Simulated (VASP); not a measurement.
These are PBEsol GGA, VASP's PBE PAW potentials (set 64) (plane waves; VASP) values and carry that method's errors.

A VASP calculation is set up with these files.

**INCAR**
```
SYSTEM = CaMnF6
PREC = Accurate; ENCUT = 400; LREAL = .False.
LASPH = .True.
EDIFF = 1E-6; NELM = 100; ALGO = Normal
LMAXMIX = 4
ISMEAR = -1; SIGMA = 0.01
GGA = PS
ISPIN = 2
ISIF = 2
LWAVE = .False.; LCHARG = .False.; LORBIT = 11
```

### KPOINTS
```
kpoints
0
G
  3 3 3
```

File POSCAR:
```
CaMnF6
1
    2.5681830000     1.4827410000     4.5808920000
   -2.5681830000     1.4827410000     4.5808920000
    0.0000000000    -2.9654820000     4.5808920000
Ca Mn F
1 1 6
Direct
  0.5000000000   0.5000000000   0.5000000000
  0.0000000000   0.0000000000   0.0000000000
  0.9168000000   0.2112170000   0.6478100000
  0.0832000000   0.7887830000   0.3521900000
  0.6478100000   0.9168000000   0.2112170000
  0.3521900000   0.0832000000   0.7887830000
  0.2112170000   0.6478100000   0.9168000000
  0.7887830000   0.3521900000   0.0832000000
```

POTCAR, in this order: Ca_sv Mn_pv F (PBE.64 set). Program: vasp_std. The INCAR's line for the spin-polarised start is left out here.

Output

OUTCAR:
```
 ion  position               nearest neighbor table
   1  0.500  0.500  0.500-   5 2.22   6 2.22   7 2.22   8 2.22   3 2.22   4 2.22
   2  0.000  0.000  0.000-   5 1.77   6 1.77   3 1.77   4 1.77   7 1.77   8 1.77
   3  0.917  0.211  0.648-   2 1.77   1 2.22
   4  0.083  0.789  0.352-   2 1.77   1 2.22
   5  0.648  0.917  0.211-   2 1.77   1 2.22
   6  0.352  0.083  0.789-   2 1.77   1 2.22
   7  0.211  0.648  0.917-   2 1.77   1 2.22
   8  0.789  0.352  0.083-   2 1.77   1 2.22
  LATTYP: Found a trigonal (rhomboedric) cell.
 ALAT       =     5.4569823447
 COS(alpha) =     0.5570274325
 Subroutine PRICEL returns:
 Original cell was already a primitive cell.
 Subroutine GETGRP returns: Found  6 space group operations
The static configuration has the point symmetry S_6 .
The dynamic configuration has the point symmetry S_6 .
The overall configuration has the point symmetry S_6 .
 Subroutine INISYM returns: Found  6 space group operations
 Subroutine IBZKPT returns following result:
 Found      6 irreducible k-points:

 Following reciprocal coordinates:
            Coordinates               Weight
  0.000000  0.000000  0.000000      1.000000
  0.333333 -0.000000  0.000000      6.000000
  0.333333  0.333333  0.000000      6.000000
 -0.333333  0.333333  0.000000      6.000000
  0.333333  0.333333  0.333333      2.000000
 -0.333333  0.333333  0.333333      6.000000
   k-points           NKPTS =      6   k-points in BZ     NKDIM =      6   number of bands    NBANDS=     41
   number of dos      NEDOS =    301   number of ions     NIONS =      8
   total plane-waves  NPLWV =  46656
   dimension x,y,z NGX =    36 NGY =   36 NGZ =   36
   dimension x,y,z NGXF=    72 NGYF=   72 NGZF=   72
   ions per type =               1   1   6
   PREC   = accura    normal or accurate (medium, high low for compatibility)
   ISTART =      0    job   : 0-new  1-cont  2-samecut
   ICHARG =      2    charge: 1-file 2-atom 10-const
   ISPIN  =      2    spin polarized calculation?
...
```

**OSZICAR**
```
       N       E                     dE             d eps       ncg     rms          rms(c)
DAV:   1     0.684885505862E+03    0.68489E+03   -0.31997E+04  1008   0.137E+03
DAV:   2     0.402604416939E+01   -0.68086E+03   -0.64705E+03  1137   0.435E+02
DAV:   3    -0.539958079477E+02   -0.58022E+02   -0.57666E+02  1157   0.141E+02
DAV:   4    -0.560145012250E+02   -0.20187E+01   -0.20147E+01  1669   0.202E+01
DAV:   5    -0.560519048086E+02   -0.37404E-01   -0.37397E-01  1231   0.218E+00    0.395E+01
DAV:   6    -0.477232545881E+02    0.83287E+01   -0.48468E+01  1141   0.629E+01    0.242E+01
DAV:   7    -0.474516774283E+02    0.27158E+00   -0.12204E+01  1044   0.459E+01    0.187E+01
DAV:   8    -0.471776792171E+02    0.27400E+00   -0.10194E+00  1142   0.896E+00    0.823E+00
DAV:   9    -0.472103362230E+02   -0.32657E-01   -0.40427E-01  1060   0.918E+00    0.306E+00
DAV:  10    -0.471554771182E+02    0.54859E-01   -0.17174E-01  1054   0.525E+00    0.489E-01
DAV:  11    -0.471560933191E+02   -0.61620E-03   -0.18877E-02  1167   0.992E-01    0.168E-01
DAV:  12    -0.471565601540E+02   -0.46683E-03   -0.37590E-03  1237   0.395E-01    0.161E-01
DAV:  13    -0.471566694453E+02   -0.10929E-03   -0.31502E-04  1424   0.176E-01    0.503E-02
DAV:  14    -0.471567561407E+02   -0.86695E-04   -0.69328E-05  1140   0.502E-02    0.302E-02
DAV:  15    -0.471567737628E+02   -0.17622E-04   -0.31468E-05  1132   0.638E-02    0.975E-03
DAV:  16    -0.471567765151E+02   -0.27523E-05   -0.56557E-06  1044   0.128E-02    0.364E-03
DAV:  17    -0.471567767538E+02   -0.23866E-06   -0.43865E-07   714   0.743E-03
   1 F= -.47156777E+02 E0= -.47156777E+02  d E =-.365571E-16  mag=     3.0000
```

### OUTCAR
```
------------------------ aborting loop because EDIFF is reached ----------------------------------------
  FORCE on cell =-STRESS in cart. coord.  units (eV):
  Direction    XX          YY          ZZ          XY          YZ          ZX
  --------------------------------------------------------------------------------------
  Total       -2.5921222     -2.5921217     -2.2347586     -0.0000095      0.0000000      0.0000000
  in kB      -39.6801670    -39.6801592    -34.2096495     -0.0001459      0.0000000      0.0000000
  external PRESSURE =     -37.8566586 kB  Pullay stress =       0.0000000 kB
  volume of cell :      104.66
      direct lattice vectors                 reciprocal lattice vectors
     2.568183000  1.482741000  4.580892000     0.194690176  0.112404437  0.072766032
    -2.568183000  1.482741000  4.580892000    -0.194690176  0.112404437  0.072766032
     0.000000000 -2.965482000  4.580892000     0.000000000 -0.224808873  0.072766032
 POSITION                                       TOTAL-FORCE (eV/Angst)
 -----------------------------------------------------------------------------------
      0.00000      0.00000      6.87134        -0.000000      0.000000      0.000000
      0.00000      0.00000      0.00000         0.000000      0.000000     -0.000000
      1.81207     -0.24851      8.13487        -0.236089      0.581188     -0.392577
     -1.81207      0.24851      5.60780         0.236089     -0.581188      0.392577
     -0.69082      1.69355      8.13487        -0.385279     -0.495053     -0.392577
      0.69082     -1.69355      5.60780         0.385279      0.495053      0.392577
     -1.12125     -1.44504      8.13487         0.621368     -0.086135     -0.392577
      1.12125      1.44504      5.60780        -0.621368      0.086135      0.392577
 -----------------------------------------------------------------------------------
    total drift:                                0.000000     -0.000000      0.000000
  FREE ENERGIE OF THE ION-ELECTRON SYSTEM (eV)
  ---------------------------------------------------
  free  energy   TOTEN  =       -47.1567767538 eV

  energy  without entropy=      -47.1567767538  energy(sigma->0) =      -47.15677675

 total charge

# of ion       s       p       d       tot
------------------------------------------
    1        2.024   5.878   0.241   8.143
    2        0.387   6.560   4.939  11.886
    3        1.775   4.378   0.000   6.153
    4        1.775   4.378   0.000   6.153
    5        1.775   4.378   0.000   6.153
    6        1.775   4.378   0.000   6.153
    7        1.775   4.378   0.000   6.153
    8        1.775   4.378   0.000   6.153
--------------------------------------------------
tot         13.059  38.707   5.179  56.946

 magnetization (x)

# of ion       s       p       d       tot
------------------------------------------
    1        0.000   0.000   0.004   0.005
    2        0.008   0.021   2.626   2.656
    3        0.000   0.039   0.000   0.040
    4        0.000   0.039   0.000   0.040
    5        0.000   0.039   0.000   0.040
    6        0.000   0.039   0.000   0.040
    7        0.000   0.039   0.000   0.040
    8        0.000   0.039   0.000   0.040
--------------------------------------------------
tot          0.011   0.258   2.630   2.898
```
(Selected blocks of OUTCAR.)

At this cut-off the stress carries a Pulay error, which pulls relaxed volumes low. Here it is large enough that even the sign of the printed pressure can't be trusted: the cell is compressed, yet the pressure comes out negative, as if the cell were stretched. The run has a spin-polarised start. Other spin orders were not tried in this run.

The structure comes from a computed database's CaMnF6 entry (R-3); how it stands against other phases isn't given here. The cell was not relaxed at this level: the entry's lattice was scaled by 0.98 on purpose, which makes the volume 5.9 % smaller, and the atoms kept their fractional positions. The k-mesh is coarse (spacing up to 0.49 per Å, 2π included), so the numbers may not be converged in it.
